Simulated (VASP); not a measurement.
OSZICAR of a VASP run on HgTe (zinc blende):

**OSZICAR**
```
       N       E                     dE             d eps       ncg     rms          rms(c)
DAV:   1     0.108893511254E+03    0.10889E+03   -0.80346E+03  1222   0.117E+03
DAV:   2    -0.110067846954E+00   -0.10900E+03   -0.10362E+03  1322   0.270E+02
DAV:   3    -0.449952338493E+01   -0.43895E+01   -0.43688E+01  1467   0.564E+01
DAV:   4    -0.454102450135E+01   -0.41501E-01   -0.41489E-01  1672   0.511E+00
DAV:   5    -0.454122562433E+01   -0.20112E-03   -0.20112E-03  1477   0.300E-01    0.928E+00
DAV:   6    -0.430446236255E+01    0.23676E+00   -0.57863E-01  1397   0.119E+01    0.717E+00
DAV:   7    -0.429211175354E+01    0.12351E-01   -0.13243E-01  1357   0.301E+00    0.243E+00
DAV:   8    -0.428977402765E+01    0.23377E-02   -0.15026E-02  1272   0.172E+00    0.717E-01
DAV:   9    -0.428954469067E+01    0.22934E-03   -0.88960E-04  1412   0.383E-01    0.179E-01
DAV:  10    -0.428954707334E+01   -0.23827E-05   -0.89545E-05  1415   0.982E-02    0.586E-02
DAV:  11    -0.428955453516E+01   -0.74618E-05   -0.33191E-05  1332   0.632E-02    0.491E-02
DAV:  12    -0.428955218227E+01    0.23529E-05   -0.63088E-06  1332   0.305E-02    0.197E-02
DAV:  13    -0.428955209241E+01    0.89857E-07   -0.54835E-07   666   0.477E-03
   1 F= -.35564522E+00 E0= -.35571480E+00  d E =-.355645E+00
       N       E                     dE             d eps       ncg     rms          rms(c)
DAV:   1    -0.754899903279E+01   -0.32594E+01   -0.68989E+01  1382   0.106E+02    0.132E+01
DAV:   2    -0.394870848792E+01    0.36003E+01   -0.11266E+01  1372   0.526E+01    0.347E+00
DAV:   3    -0.374166256677E+01    0.20705E+00   -0.80898E-01  1242   0.777E+00    0.250E+00
DAV:   4    -0.370250654630E+01    0.39156E-01   -0.65153E-02  1402   0.178E+00    0.110E+00
DAV:   5    -0.369775412578E+01    0.47524E-02   -0.10444E-02  1584   0.931E-01    0.656E-01
DAV:   6    -0.369796617698E+01   -0.21205E-03   -0.18426E-03  1282   0.424E-01    0.195E-01
DAV:   7    -0.369804259910E+01   -0.76422E-04   -0.18794E-04  1505   0.144E-01    0.528E-02
DAV:   8    -0.369804936379E+01   -0.67647E-05   -0.95912E-06  1407   0.281E-02    0.162E-02
DAV:   9    -0.369805220268E+01   -0.28389E-05   -0.32162E-06  1389   0.173E-02    0.400E-03
DAV:  10    -0.369805238988E+01   -0.18720E-06   -0.27179E-07   691   0.695E-03
   2 F= -.30376595E+00 E0= -.30375578E+00  d E =0.518793E-01
       N       E                     dE             d eps       ncg     rms          rms(c)
DAV:   1    -0.518142828048E+01   -0.14834E+01   -0.21821E+01  1312   0.633E+01    0.998E+00
DAV:   2    -0.424445466770E+01    0.93697E+00   -0.22661E+00  1292   0.245E+01    0.393E+00
DAV:   3    -0.413938109008E+01    0.10507E+00   -0.23351E-01  1317   0.557E+00    0.363E+00
DAV:   4    -0.411399192324E+01    0.25389E-01   -0.36455E-02  1312   0.136E+00    0.799E-01
DAV:   5    -0.411195450889E+01    0.20374E-02   -0.45833E-03  1398   0.883E-01    0.429E-01
DAV:   6    -0.411196231406E+01   -0.78052E-05   -0.62656E-04  1252   0.223E-01    0.261E-01
DAV:   7    -0.411185853687E+01    0.10378E-03   -0.33869E-04  1467   0.281E-01    0.307E-02
DAV:   8    -0.411186888873E+01   -0.10352E-04   -0.75795E-05  1297   0.775E-02    0.393E-02
DAV:   9    -0.411186895644E+01   -0.67717E-07   -0.45763E-06  1485   0.267E-02
   3 F= -.42224737E+00 E0= -.42227511E+00  d E =-.666022E-01
       N       E                     dE             d eps       ncg     rms          rms(c)
DAV:   1    -0.410738767727E+01    0.44812E-02   -0.53132E-03  1352   0.961E-01    0.121E-01
DAV:   2    -0.410714160501E+01    0.24607E-03   -0.62155E-04  1337   0.412E-01    0.463E-02
DAV:   3    -0.410711850980E+01    0.23095E-04   -0.67344E-05  1297   0.882E-02    0.432E-02
DAV:   4    -0.410711578565E+01    0.27241E-05   -0.96159E-06  1327   0.306E-02    0.556E-03
DAV:   5    -0.410711561852E+01    0.16713E-06   -0.14332E-06   621   0.180E-02
   4 F= -.42227365E+00 E0= -.42230050E+00  d E =-.666284E-01
```

**Question.** Which electronic solver shows in the log?

**Answer.** It is blocked Davidson (ALGO = Normal, or the opening steps of other solvers). The INCAR had ALGO = Normal.

**Question.** Can the final energy be trusted as converged?

**Answer.** Self-consistency was reached. It stopped with EDIFF = 1E-6, NELM = 100, NSW = 40 and EDIFFG = -0.02 after 4 ionic steps (PBEsol GGA, plane waves, VASP's PBE PAW potentials (set 64)). Energy and stress use the plane-wave basis of the starting cell.

The compound is HgTe in the zinc blende structure. This run relaxes it under an external pressure of 10 GPa. Symmetry was kept, so distortions that lower it aren't found.
